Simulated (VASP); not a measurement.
# Ba2As (P1) in VASP: a series of runs, part 2 of 2

VASP 6.6.1. Earlier steps stand in the parts before.

### 3 Single point, PBE

Contents of INCAR:

```
SYSTEM = Ba2As
PREC = Accurate ; ENCUT = 520
EDIFF = 1E-6 ; ISMEAR = 0
SIGMA = 0.1 ; LREAL = .FALSE.
LASPH = .TRUE. ; NELM = 100
ALGO = Normal ; ISIF = 2
LWAVE = .FALSE. ; LCHARG = .FALSE.
GGA = PE ; NBANDS = 34
```

Contents of KPOINTS:

```
regular mesh
0
G
  3 3 2
  0 0 0
```

Contents of POSCAR:

```
Ba2As
1.0
   -0.0008880000      5.0448100000      0.0065270000
    5.0463460000     -0.0008880000     -0.0040350000
    2.5295570000      2.5109170000     -8.5462220000
Ba As
4 2
Direct
    0.5116929237      0.0200781859      0.9864624163
    0.9948598686      0.5324146666      0.9864829345
    0.3180675971      0.3525297427      0.3402862188
    0.6414013058      0.6897597982      0.6446448788
    0.1185860887      0.1253374630      0.7303694281
    0.8766175218      0.8625040318      0.2874786635
```

Potentials or basis: VASP PAW PBE potentials, release 64 (Ba_sv, As).

Started as:

```
> cat potpaw_PBE.64/Ba_sv/POTCAR potpaw_PBE.64/As/POTCAR > POTCAR
> mpirun -np 1 vasp_std > vasp.out
```

OUTCAR:

```text
SYSTEM = Ba2As
   PREC = Accurate
   ENCUT = 520
   EDIFF = 1E-6
   ISMEAR = 0
   LREAL = .FALSE.
   LASPH = .TRUE.
   NELM = 100
   ISIF = 2
   GGA = PE

 ion  position               nearest neighbor table
   1  0.512  0.020  0.986-   5 3.27   5 3.42   2 3.46   2 3.55   6 3.55   2 3.58   6 3.65   2 3.67
                             4 3.86   4 3.87   3 3.91   3 3.97
   2  0.995  0.532  0.986-   5 3.21   1 3.46   5 3.48   6 3.54   1 3.55   1 3.58   1 3.67   6 3.67
                             4 3.79   3 3.93   4 3.94   3 3.94
   3  0.318  0.353  0.340-   5 3.34   6 3.42   6 3.54   6 3.66   6 3.77   1 3.91   2 3.93   2 3.94
[... 572 lines left out ...]
  -------------------------------------------------------------------------------------
  Total        3.0917387      2.9566268      5.4866444     -0.2328663      0.5562707      0.5153536
  in kB       22.7643395     21.7695170     40.3979280     -1.7145845      4.0957972      3.7945267
  external PRESSURE =      28.3105948 kB  Pullay stress =       0.0000000 kB

 VOLUME and BASIS-vectors are now :
 -----------------------------------------------------------------------------
  energy-cutoff  :      520.00
  volume of cell :      217.60
      direct lattice vectors                 reciprocal lattice vectors
    -0.000888000  5.044810000  0.006527000     0.000081437  0.198148183  0.058240897
     5.046346000 -0.000888000 -0.004035000     0.198210079 -0.000040999  0.058655245
     2.529557000  2.510917000 -8.546222000    -0.000093520  0.000151351 -0.116993981

 POSITION                                       TOTAL-FORCE (eV/Angst)
 -----------------------------------------------------------------------------------
      2.59618      5.05830     -8.42727         0.115026     -0.232929     -0.261822
      5.18123      7.49538     -8.42636        -0.332320      0.167065     -0.330432
      2.63948      2.45871     -2.90751        -0.116864      0.006832     -0.811155
      5.11086      4.85378     -5.50787        -0.068653      0.144094      0.320088
      2.47990      2.43203     -6.24163         0.336591      0.094703      0.235159
      5.07891      5.14344     -2.45461         0.066220     -0.179766      0.848162
 -----------------------------------------------------------------------------------
    total drift:                               -0.000183      0.000106     -0.000270

  FREE ENERGIE OF THE ION-ELECTRON SYSTEM (eV)
  ---------------------------------------------------
  free  energy   TOTEN  =       -21.3865232416 eV

  energy  without entropy=      -21.3611987358  energy(sigma->0) =      -21.37386099
```

OSZICAR:

```text
N       E                     dE             d eps       ncg     rms          rms(c)
DAV:   1     0.355614354064E+03    0.35561E+03   -0.21543E+04   680   0.127E+03
DAV:   2     0.146349449268E+01   -0.35415E+03   -0.34408E+03   948   0.249E+02
DAV:   3    -0.218604201436E+02   -0.23324E+02   -0.23018E+02   888   0.648E+01
DAV:   4    -0.225390815904E+02   -0.67866E+00   -0.67619E+00  1056   0.897E+00
DAV:   5    -0.225518392731E+02   -0.12758E-01   -0.12751E-01   920   0.116E+00    0.790E+00
DAV:   6    -0.214705978191E+02    0.10812E+01   -0.23185E+00   848   0.460E+00    0.459E+00
DAV:   7    -0.213846014675E+02    0.85996E-01   -0.11167E+00   952   0.355E+00    0.125E+00
DAV:   8    -0.213847456335E+02   -0.14417E-03   -0.17251E-01   840   0.152E+00    0.502E-01
DAV:   9    -0.213853343502E+02   -0.58872E-03   -0.18499E-02   856   0.601E-01    0.129E-01
DAV:  10    -0.213860856832E+02   -0.75133E-03   -0.16641E-03   936   0.145E-01    0.883E-02
DAV:  11    -0.213865299930E+02   -0.44431E-03   -0.74061E-04   784   0.126E-01    0.244E-02
DAV:  12    -0.213865196612E+02    0.10332E-04   -0.11835E-04   856   0.499E-02    0.102E-02
DAV:  13    -0.213865231945E+02   -0.35334E-05   -0.26186E-05   936   0.201E-02    0.408E-03
DAV:  14    -0.213865232416E+02   -0.47068E-07   -0.12464E-06   672   0.578E-03
   1 F= -.21386523E+02 E0= -.21373861E+02  d E =-.253245E-01
```

Wall time 42 s (1 thread of Intel Xeon 6975P-C (Granite Rapids), shared host); peak memory 0.34 GiB.

Results:

* Free energy: -21.3865 eV
* Pressure: 2.8 GPa
* Largest force: 0.870 eV/Å
* Band gap on the k mesh: zero (bands 25 and 26 overlap by 0.21 eV)

Forces on the atoms (eV/Å):
```
Ba   0.115 -0.233 -0.262
Ba  -0.332  0.167 -0.330
Ba  -0.117  0.007 -0.811
Ba  -0.069  0.144  0.320
As   0.337  0.095  0.235
As   0.066 -0.180  0.848
```

Stress tensor (GPa, compression positive):
```
 2.28 -0.17  0.38
-0.17  2.18  0.41
 0.38  0.41  4.04
```

Caveat: the k points lie up to 0.43 Å⁻¹ apart; spin-orbit coupling is left out, which moves the levels of the heavy elements.

### 4 Single point, PBE

Contents of INCAR:

```
PREC     = Accurate       # precision mode
ENCUT    = 520            # plane-wave cutoff, eV
EDIFF    = 1E-6           # SCF threshold, eV
ISMEAR   = 0              # smearing method
SIGMA    = 0.1            # smearing width, eV
LREAL    = F              # projectors in reciprocal space
LASPH    = T              # aspherical terms in the spheres
NELM     = 100            # most SCF steps
ALGO     = Normal         # electronic algorithm
ISIF     = 2              # what is computed and relaxed
LWAVE    = F              # write WAVECAR
LCHARG   = F              # write CHGCAR
GGA      = PE             # functional
NBANDS   = 34             # bands
```

Contents of KPOINTS:

```
Automatic mesh
0
Gamma
  3 3 2
```

Contents of POSCAR:

```
Ba2As
1.0
   -0.0008880000      5.0448100000      0.0065270000
    5.0463460000     -0.0008880000     -0.0040350000
    2.5295570000      2.5109170000     -8.5462220000
Ba As
4 2
Direct
    0.5080263478      0.0197229790      0.9861071133
    0.9959971166      0.5338681230      0.9859612488
    0.3202529468      0.3557996350      0.3415041921
    0.6401923427      0.6873792357      0.6421337943
    0.1189114213      0.1225649845      0.7324014734
    0.8791381040      0.8616332241      0.2894243146
```

Started as:

```
> cat potpaw_PBE.64/Ba_sv/POTCAR potpaw_PBE.64/As/POTCAR > POTCAR
> mpirun -np 1 vasp_std > vasp.out
```

It took 42 s on 1 thread of Intel Xeon 6975P-C (Granite Rapids), shared host; peak memory 0.34 GiB.

The run converged. Its results:

```yaml
Free_energy: -21.3705 eV
Pressure: 2.9 GPa
Largest_force: 0.985 eV/Å
Band_gap_on_the_k_mesh: zero (bands 25 and 26 overlap by 0.19 eV)
```

Forces on the atoms (eV/Å):
```
Ba   0.144 -0.173 -0.259
Ba  -0.393  0.125 -0.364
Ba  -0.155 -0.001 -0.785
Ba  -0.038  0.166  0.135
As   0.370  0.060  0.306
As   0.072 -0.177  0.966
```

Stress tensor (GPa, compression positive):
```
 2.33 -0.19  0.43
-0.19  2.19  0.41
 0.43  0.41  4.30
```

Levels at points of the mesh, in eV from the Fermi level:
```tsv
k point	band 23	band 24	band 25	band 26	band 27	band 28
(0.00, 0.00, 0.00)	-1.27	-1.05	-1.02	-0.04	0.23	0.67
(0.00, 0.00, 0.50)	-1.40	-1.00	-0.86	-0.11	-0.02	0.65
```

Caveat: the k points lie up to 0.43 Å⁻¹ apart; spin-orbit coupling is left out, which moves the levels of the heavy elements.

### 5 Molecular dynamics, PBE

Contents of INCAR:

```
SYSTEM = Ba2As
  PREC = Accurate
  ENCUT = 520
  EDIFF = 1E-5
  ISMEAR = 0
  SIGMA = 0.1
  LREAL = .FALSE.
  LASPH = .TRUE.
  NELM = 100
  ALGO = Normal
  ISIF = 2
  LWAVE = .FALSE.
  LCHARG = .FALSE.
  GGA = PE
  NBANDS = 34
  IBRION = 0
  NSW = 30
  POTIM = 0.5
  TEBEG = 1200.0
  TEEND = 1200.0
  ISYM = 0
  NELMIN = 4
  RANDOM_SEED = 596018 0 0
  MDALGO = 1
  ANDERSEN_PROB = 0.0
```

Contents of KPOINTS:

```
Automatic mesh
0
G
  3 3 2
  0 0 0
```

Contents of POSCAR:

```
Ba2As
1.0
   -0.0008880000      5.0448100000      0.0065270000
    5.0463460000     -0.0008880000     -0.0040350000
    2.5295570000      2.5109170000     -8.5462220000
Ba As
4 2
Direct
    0.5187280000      0.0207950000      0.9873160000
    0.9926590000      0.5291360000      0.9877020000
    0.3134530000      0.3456430000      0.3383400000
    0.6440680000      0.6945650000      0.6494430000
    0.1182130000      0.1315450000      0.7261400000
    0.8717000000      0.8648070000      0.2826820000
```

Started as:

```
> cat potpaw_PBE.64/Ba_sv/POTCAR potpaw_PBE.64/As/POTCAR > POTCAR
> mpirun -np 1 vasp_std > vasp.out
```

It took 6.7 min on 1 thread of Intel Xeon 6975P-C (Granite Rapids), shared host; peak memory 0.43 GiB.

The path:
```tsv
step	potential energy change (eV)	largest force (eV/Å)	pressure (GPa)	volume (Å³)	temperature (K)
1	0.0000	0.8393	2.67	217.60	1202
2	-0.0030	0.8400	2.67	217.60	1207
3	-0.0060	0.8394	2.67	217.60	1212
4	-0.0089	0.8387	2.67	217.60	1216
5	-0.0116	0.8380	2.67	217.60	1220
6	-0.0143	0.8372	2.67	217.60	1225
7	-0.0169	0.8364	2.67	217.60	1229
8	-0.0195	0.8354	2.67	217.60	1233
9	-0.0219	0.8345	2.68	217.60	1236
10	-0.0243	0.8334	2.68	217.60	1240
11	-0.0265	0.8324	2.68	217.60	1243
12	-0.0287	0.8312	2.68	217.60	1247
13	-0.0307	0.8300	2.68	217.60	1250
14	-0.0327	0.8287	2.69	217.60	1253
15	-0.0346	0.8274	2.69	217.60	1256
16	-0.0364	0.8261	2.69	217.60	1259
17	-0.0381	0.8247	2.69	217.60	1261
18	-0.0397	0.8233	2.70	217.60	1264
19	-0.0412	0.8218	2.70	217.60	1266
20	-0.0427	0.8202	2.70	217.60	1268
21	-0.0440	0.8187	2.71	217.60	1270
22	-0.0452	0.8170	2.71	217.60	1272
23	-0.0463	0.8154	2.71	217.60	1274
24	-0.0474	0.8137	2.72	217.60	1276
25	-0.0483	0.8120	2.72	217.60	1277
26	-0.0492	0.8102	2.72	217.60	1278
27	-0.0499	0.8084	2.73	217.60	1280
28	-0.0506	0.8066	2.73	217.60	1281
29	-0.0512	0.8047	2.74	217.60	1282
30	-0.0517	0.8029	2.74	217.60	1282
```

Caveat: the k points lie up to 0.43 Å⁻¹ apart; spin-orbit coupling is left out, which moves the levels of the heavy elements.

### 6 Overview

| task | cell | gap on the mesh (eV) | pressure (GPa) | largest force (eV/Å) |
| --- | --- | --- | --- | --- |
| single point | as given, atomic positions A | none | 2.7 | 0.83 |
| single point | as given, atomic positions B | none | 2.8 | 0.87 |
| single point | as given, atomic positions C | none | 2.9 | 0.99 |
| molecular dynamics | as given, atomic positions D | - | - | - |

Alike in all rows: level PBE; potentials or basis VASP PAW PBE potentials, release 64 (Ba_sv, As); no spin polarisation; k mesh 3 × 3 × 2; cutoff (eV) 520; smearing gaussian 0.1 eV.

Caveats: all runs use coarse meshes; spin-orbit coupling is left out, which moves the levels of the heavy elements.

Absolute energies hang on the potentials; compare differences alone.
